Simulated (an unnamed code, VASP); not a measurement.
HfTe2: VASP beside the unnamed code

INCAR

```
PREC = Accurate
ENCUT = 520
EDIFF = 1E-6
ISMEAR = 0
SIGMA = 0.1
LREAL = False
LASPH = True
NELM = 100
ALGO = Fast
ISIF = 2
LWAVE = False
LCHARG = False
LDIPOL = True
IDIPOL = 3
DIPOL = 0.5 0.5 0.409
GGA = PE
IVDW = 12
NBANDS = 31
```

Contents of KPOINTS:

```
regular mesh
0
Gamma
  9 9 1
```

POSCAR

```
HfTe2
1.0
    3.9048264397      0.0000000000      0.0000000000
   -1.9524132199      3.3816788942      0.0000000000
    0.0000000000      0.0000000000     24.6799807685
Hf Te
2 4
Direct
    0.0000000000      0.0000000000      0.2550648338
   -0.3333333333      0.3333333333      0.5638167107
    0.3333333333      0.6666666667      0.3277956519
    0.6666666667      0.3333333333      0.1823340157
    0.0000000000      1.0000000000      0.6365475288
    0.3333333333      0.6666666667      0.4910858926
```

Input for the unnamed code:

```yaml
crystal:
  lattice:
    - [3.9048264397, 0.0, 0.0]
    - [-1.9524132199, 3.3816788942, 0.0]
    - [0.0, 0.0, 24.6799807685]
  atoms:
    - { symbol: Hf, position: [0.0, 0.0, 0.2550648338] }
    - { symbol: Te, position: [0.3333333333, 0.6666666667, 0.3277956519] }
    - { symbol: Te, position: [0.6666666667, 0.3333333333, 0.1823340157] }
    - { symbol: Hf, position: [-0.3333333333, 0.3333333333, 0.5638167107] }
    - { symbol: Te, position: [0.0, 1.0, 0.6365475288] }
    - { symbol: Te, position: [0.3333333333, 0.6666666667, 0.4910858926] }
basis:
  ecutwfc: 420
kpoints:
  mp_grid: { grid: [9, 9, 1] }
hamiltonian:
  xc: pbe
  pseudopotentials: { kind: paw, paw: { folder: soft_1 } }
  dispersion: d3bj
scf:
  occupations: { method: gaussian, width: 0.1 }
output:
  forces: true
  eigenvalues: true
efield:
  axis: 3
  dipole_correction: true
  ramp_width: 0.04
```

Alike in both runs: task single point; functional PBE; dispersion D3(BJ); k mesh 9 × 9 × 1; occupations gaussian, width 0.1 eV; no spin polarisation.

|  | VASP | unnamed code |
| --- | --- | --- |
| version | VASP 6.6.1 | unnamed code |
| potentials or method | VASP PAW PBE potentials, release 64 (Hf_pv, Te) | scalar-relativistic, plane waves, PAW |
| plane-wave cutoff (eV) | 520 | 420 |
| valence electrons in the cell | 44 | 116 |

VASP gave:

| Quantity | Value |
| --- | --- |
| gap on the k mesh at the Fermi level (eV) | none |
| rms of the force components (eV/Å) | 0.025 |

Task: Which values does the unnamed code return?

Result: gap on the k mesh at the Fermi level (eV): none; rms of the force components (eV/Å): 0.019.

A gap of «none» marks a metal or a gap that the smearing closes. The two sets of potentials don't hold the same shells in valence.

Spin-orbit coupling is left out, which matters for the levels of Hf, Te.

Time and hardware:

|  | VASP | unnamed code |
| --- | --- | --- |
| wall time | not given | 8.8 s |
| run on | 1 core | 2 threads |
| processor | Intel Xeon 6975P-C (Granite Rapids) | Intel Xeon 6975P-C (Granite Rapids) |
| launch command | `mpirun -np 1 vasp_std > vasp.out` | `dft run input.yaml --threads 2 --pin off --max-ram 6144MiB --backend cpu --events-out ev --progress --plain --runs-dir out` |

Each time is that of a single run on a shared host, so it is rough. A time includes anything else that the run computed. The unnamed code was a development build.
